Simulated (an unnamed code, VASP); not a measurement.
# Hf in two plane-wave programs, part 2 of 2

One calculation is typed for both programs; each brings its own data sets. How far apart do they land? The cell is taken from a series of runs on this material, whose earlier steps may have relaxed, scaled, displaced or heated it; both programs get it as it stands.

VASP 6.6.1 and the unnamed code.

So far. Step 5 (VASP: single point, LDA, pair 2): The run ends at a pressure of 0.10 GPa, with forces up to 0.086 eV/Å. Step 6 (unnamed code: single point, LDA, pair 2): The run ends at a pressure of 0.08 GPa, with forces up to 0.086 eV/Å.

## Step 7: Differences

What differs besides the data sets and the points named for the pairs above, as far as they apply: the data sets hold 104 valence electrons in the unnamed code (on its PAW soft_1 files) and 40 in VASP. Total energies have different zeros and are not compared.

The two programs side by side:

```tsv
quantity	unnamed code	VASP	difference
pressure (GPa)	0.08	0.10	-0.02
```

Forces (eV/Å; atoms numbered as in POSCAR):

```tsv
atom	unnamed code x, y, z	VASP x, y, z
Hf1	-0.036, 0.020, 0.020	-0.034, 0.020, 0.020
Hf2	0.036, -0.020, -0.020	0.034, -0.020, -0.020
Hf3	0.068, -0.038, -0.038	0.067, -0.039, -0.039
Hf4	-0.068, 0.038, 0.038	-0.067, 0.039, 0.039
```

The forces differ by 1.0 meV/Å r.m.s., which is 2.5 % of the r.m.s. force of 0.040 eV/Å (both taken over all components).

## Step 8: unnamed code: single point, LDA, pair 3

With cell and atoms fixed, the geometry can't cause a difference; cores, projectors, grids and the points listed under the comparison can.

The cell is taken from a series of runs on this material, whose earlier steps may have relaxed, scaled, displaced or heated it; both programs get it as it stands.

The input, input.yaml:

```yaml
crystal:
  lattice:
    - [-1.7209589871, 1.7209589871, 1.7209589871]
    - [0.0, -3.4419179742, 3.4419179742]
    - [5.1628769613, 1.7209589871, 1.7209589871]
  atoms:
    - { symbol: Hf, position: [0.0241097416, 0.0, -0.0043443002] }
    - { symbol: Hf, position: [0.7258902584, 0.5, 0.2543443002] }
    - { symbol: Hf, position: [0.4758902584, 0.0, 0.5043443002] }
    - { symbol: Hf, position: [0.2741097416, 0.5, 0.7456556998] }
kpoints:
  mp_grid: { grid: [14, 10, 8] }
hamiltonian:
  xc: lda
  pseudopotentials: { kind: paw, paw: { folder: soft_1 }, xc_functional: pbe }
scf:
  occupations: { method: methfessel_paxton, width: 0.2 }
output:
  forces: true
  stress: true
  eigenvalues: true
```

Started as:

```sh
$ dft run input.yaml --threads 4 --pin off --max-ram 16384MiB --backend cpu --events-out ev --progress --plain --runs-dir out
```

Numbers of over 12 decimals in the logs are rounded to 6 here.

The log of the run:

```text
[...]
Crystal: 4 atoms, lattice volume = 81.551 Å³
Basis set: ecut = 420 eV, 1565 PW (Γ)
Bands: 63, of which v1, the nominal top of the filled ones, is band 52 counted from 1 (51 counted from 0)
Symmetry: 4 space group operations
[...]
k-points: 348 of 1120
[...]
k-point 0: bands = [... 48 lower, 18.6149, 18.6167, 18.7080, 19.3739, 19.4277, 20.8554, 20.9360, 20.9474, ... 7 higher]
  k-point 1: bands = [... 48 lower, 18.5973, 18.7336, 18.7865, 19.3486, 19.3960, 20.7833, 20.8127, 20.8854, ... 7 higher]
  k-point 2: bands = [... 48 lower, 18.7312, 18.7774, 19.0958, 19.1211, 19.4679, 20.3968, 20.5792, 20.7172, ... 7 higher]
  k-point 347: bands = [... 48 lower, 18.0896, 18.0896, 18.7021, 18.7021, 20.7523, 20.7523, 21.3554, 21.3554, ... 7 higher]
[key lines of the parts left out:]
SCF converged after 9 iterations
Free energy (F): -61909.408877 eV
Fermi energy:    19.384261 eV
P = ⅓ Tr σ = 0.2489 GPa (2.489 kbar)
```

Elapsed: 36 s, on 4 threads of Intel Xeon Platinum 8259CL at 2.50GHz (Skylake/Cascade Lake), shared host; peak memory 1.4 GiB.

The run ends at a pressure of 0.25 GPa, with forces up to 0.19 eV/Å.

## Step 9: VASP: single point, LDA, pair 3

The same cell, functional (in two slightly different forms), mesh and smearing now go to VASP, with its own data sets.

The input, INCAR:

```
SYSTEM = Hf
PREC = Accurate
ENCUT = 500
EDIFF = 1E-06
NELM = 120
ISMEAR = 1
SIGMA = 0.2
LREAL = .FALSE.
ALGO = Normal
GGA = PW92
NBANDS = 26
LASPH = .TRUE.
LORBIT = 11
LWAVE = .FALSE.
LCHARG = .FALSE.
ISIF = 2
GGA_COMPAT = .FALSE.
KPAR = 2
```

The input, POSCAR:

```
Hf
1.0
   -1.7209589871      1.7209589871      1.7209589871
    0.0000000000     -3.4419179742      3.4419179742
    5.1628769613      1.7209589871      1.7209589871
Hf
4
Direct
    0.0241097416      0.0000000000      0.9956556998
    0.7258902584      0.5000000000      0.2543443002
    0.4758902584      0.0000000000      0.5043443002
    0.2741097416      0.5000000000      0.7456556998
```

The input, KPOINTS:

```
Automatic mesh
0
Gamma
14 10 8
0 0 0
```

PAW data sets: Hf_pv (LDA family, release 64).

Started as:

```sh
$ mpirun -np 2 vasp_std
```

The log of the run:

```text
[... set-up lines as in an earlier step ...]
 entering main loop
       N       E                     dE             d eps       ncg     rms          rms(c)
DAV:   1     0.145290131805E+03    0.14529E+03   -0.22160E+04 18224   0.144E+03
DAV:   2    -0.351154147573E+02   -0.18041E+03   -0.17695E+03 21340   0.340E+02
DAV:   3    -0.432351624270E+02   -0.81197E+01   -0.78294E+01 24162   0.440E+01
DAV:   4    -0.434211129944E+02   -0.18595E+00   -0.18336E+00 21486   0.640E+00
[...]
DAV:  12    -0.421759423824E+02    0.42121E-05   -0.86564E-05 22004   0.746E-02    0.175E-01
DAV:  13    -0.421759338151E+02    0.85673E-05   -0.38967E-05 19962   0.346E-02    0.296E-02
DAV:  14    -0.421759335305E+02    0.28460E-06   -0.36772E-06 16840   0.136E-02
   1 F= -.42175934E+02 E0= -.42176211E+02  d E =0.832035E-03
```

Parts of OUTCAR (step 9):

```text
  Total        0.0295330      0.1851382      0.1851382     -0.2021755      0.0352301     -0.2021755
  in kB        0.5802120      3.6372665      3.6372665     -3.9719843      0.6921380     -3.9719853
  external PRESSURE =       2.6182483 kB  Pullay stress =       0.0000000 kB

 POSITION                                       TOTAL-FORCE (eV/Angst)
 -----------------------------------------------------------------------------------
      5.09896      1.75497      1.75497        -0.020777      0.023375      0.023375
      0.06392     -0.03402      3.40790         0.020777     -0.023375     -0.023375
      1.78488      1.68694      1.68694         0.148885     -0.087117     -0.087117
      3.37800      0.03402      3.47593        -0.148885      0.087117      0.087117
 -----------------------------------------------------------------------------------
    total drift:                               -0.000000     -0.000000     -0.000000

  FREE ENERGIE OF THE ION-ELECTRON SYSTEM (eV)
  ---------------------------------------------------
  free  energy   TOTEN  =       -42.1759335305 eV

  energy  without entropy=      -42.1767655659  energy(sigma->0) =      -42.17621088

[... 2 parts as in an earlier step ...]

[... 1 further part left out ...]
[key lines of the parts left out:]
E-fermi :   5.0963
```

The run ends at a pressure of 0.26 GPa, with forces up to 0.19 eV/Å.

## Step 10: Comparison

What differs besides the data sets and the points named for the pairs above, as far as they apply: the data sets hold 104 valence electrons in the unnamed code (on its PAW soft_1 files) and 40 in VASP. Total energies have different zeros and are not compared.

Compared:

```tsv
quantity	unnamed code	VASP	difference
pressure (GPa)	0.25	0.26	-0.01
```

Forces (eV/Å; atoms numbered as in POSCAR):

```tsv
atom	unnamed code x, y, z	VASP x, y, z
Hf1	-0.022, 0.023, 0.023	-0.021, 0.023, 0.023
Hf2	0.022, -0.023, -0.023	0.021, -0.023, -0.023
Hf3	0.150, -0.086, -0.086	0.149, -0.087, -0.087
Hf4	-0.150, 0.086, 0.086	-0.149, 0.087, 0.087
```

The forces differ by 1.2 meV/Å r.m.s., which is 1.5 % of the r.m.s. force of 0.080 eV/Å (both taken over all components).

## Step 11: Results

```json
{
 "difference in pressure (single point, LDA, pair 1)": "-0.014 GPa",
 "r.m.s. force difference (single point, LDA, pair 2)": "0.99 meV/Å",
 "r.m.s. force difference (single point, LDA, pair 3)": "1.2 meV/Å"
}
```

What this shows: The r.m.s. force difference is 1.2 meV/Å (single point, LDA, pair 3), within the 12 meV/Å picked in this series as the mark of a large difference. The data sets hold unlike numbers of valence electrons (104 in the unnamed code and 40 in VASP), so part of the differences may come from the potentials. Such differences can come from data sets, numerical settings and the points named under the comparisons, not from the functional's error against experiment.

[Lines on the potential files, build, host, timing and source positions are cut from VASP's logs without a mark.]

[Logs are printed without paths, hosts, clocks, repeated set-up lines and the standing remarks that a program may print on its own settings, such as how far it seeks lower states.]

[Hosts, paths, dates, database ids (printed as entryN), source tags and the programs' standing remarks are cut or masked in the printed files.]

[VASP runs that did not converge can be left out without a line of their own.]
